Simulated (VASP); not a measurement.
These are PBE GGA with D3 dispersion (zero damping), VASP's PBE PAW potentials (set 64) (plane waves; VASP) values and carry that method's errors.

The input files of a VASP run:

**POSCAR**
```
EuO
1
    0.0000000000     2.4655815010     2.4655815010
    2.4655815010     0.0000000000     2.4655815010
    2.4655815010     2.4655815010     0.0000000000
Eu O
1 1
Direct
  0.0000000000   0.0000000000   0.0000000000
  0.5000000000   0.5000000000   0.5000000000
```

File KPOINTS:
```
k-points along high-symmetry lines
15
Line-mode
Reciprocal
  0.000000   0.000000   0.000000 ! GAMMA
  0.500000   0.000000   0.500000 ! X

  0.500000   0.000000   0.500000 ! X
  0.625000   0.250000   0.625000 ! U

  0.375000   0.375000   0.750000 ! K
  0.000000   0.000000   0.000000 ! GAMMA

  0.000000   0.000000   0.000000 ! GAMMA
  0.500000   0.500000   0.500000 ! L

  0.500000   0.500000   0.500000 ! L
  0.500000   0.250000   0.750000 ! W

  0.500000   0.250000   0.750000 ! W
  0.500000   0.000000   0.500000 ! X
```

INCAR:
```
ALGO = Normal
EDIFF = 1E-7
ENCUT = 520
GGA = PE
ICHARG = 11
ISMEAR = 0
IVDW = 11
LASPH = .TRUE.
LCHARG = .FALSE.
LMAXMIX = 6
LORBIT = 11
LREAL = .FALSE.
LWAVE = .FALSE.
NELM = 100
PREC = Accurate
SIGMA = 0.05
SYSTEM = EuO
```

POTCAR, in this order: Eu_2 O (PBE.64 set). Program: vasp_std. Read from the step before: CHGCAR.

Output

File OSZICAR:
```
       N       E                     dE             d eps       ncg     rms          rms(c)
DAV:   1     0.851043691003E+02    0.85104E+02   -0.63065E+03  2068   0.122E+03
DAV:   2    -0.286675048402E+01   -0.87971E+02   -0.82718E+02  2841   0.317E+02
DAV:   3    -0.112853863048E+02   -0.84186E+01   -0.74209E+01  3217   0.887E+01
DAV:   4    -0.114450721798E+02   -0.15969E+00   -0.15924E+00  3132   0.103E+01
DAV:   5    -0.114462843166E+02   -0.12121E-02   -0.12111E-02  2886   0.720E-01
DAV:   6    -0.114463117979E+02   -0.27481E-04   -0.27476E-04  2838   0.739E-02
DAV:   7    -0.114463119974E+02   -0.19947E-06   -0.19931E-06  2991   0.864E-03
DAV:   8    -0.114463119996E+02   -0.21502E-08   -0.23311E-08  2195   0.800E-04
   1 F= -.11922990E+02 E0= -.11922990E+02  d E =-.265845E-18
```

**OUTCAR**
```
 val. band max:        1.7178416163   @ k =   0.5000   0.0000   0.5000

 cond. band min:       4.3618691957   @ k =   0.5000   0.0000   0.5000



 k-point     1 :       0.0000    0.0000    0.0000
  band No.  band energies     occupation
      1     -13.7575      2.00000
      2     -12.5425      2.00000
      3     -12.5425      2.00000
      4     -12.5425      2.00000
      5       1.6273      2.00000
      6       1.6273      2.00000
      7       1.6273      2.00000
      8       6.3701      0.00000
      9       7.7460      0.00000
     10       7.7460      0.00000
     11       7.7460      0.00000

 k-point     2 :       0.0357    0.0000    0.0357
  band No.  band energies     occupation
      1     -13.8403      2.00000
      2     -12.5502      2.00000
      3     -12.5502      2.00000
      4     -12.4563      2.00000
      5       1.5113      2.00000
      6       1.6199      2.00000
      7       1.6199      2.00000
      8       6.4656      0.00000
      9       7.6665      0.00000
     10       7.8162      0.00000
     11       7.8162      0.00000

 k-point     3 :       0.0714    0.0000    0.0714
  band No.  band energies     occupation
      1     -14.0324      2.00000
      2     -12.5730      2.00000
      3     -12.5730      2.00000
      4     -12.2585      2.00000
      5       1.2127      2.00000
      6       1.5999      2.00000
      7       1.5999      2.00000
      8       6.7113      0.00000
      9       7.4465      0.00000
     10       8.0229      0.00000
     11       8.0229      0.00000

 k-point     4 :       0.1071    0.0000    0.1071
  band No.  band energies     occupation
      1     -14.2550      2.00000
      2     -12.6095      2.00000
      3     -12.6095      2.00000
      4     -12.0376      2.00000
      5       0.8348      2.00000
      6       1.5736      2.00000
      7       1.5736      2.00000
      8       7.0319      0.00000
      9       7.1287      0.00000
     10       8.3548      0.00000
...
```

The 4f electrons are frozen in the core of the lanthanide potential, so 4f levels, which can set the real gap, and their magnetism are missing. The density is held fixed in this step, so its total energy and stress have no physical meaning.

The compound is EuO in the rock salt structure. It was relaxed first, which changed the volume by -12 %.
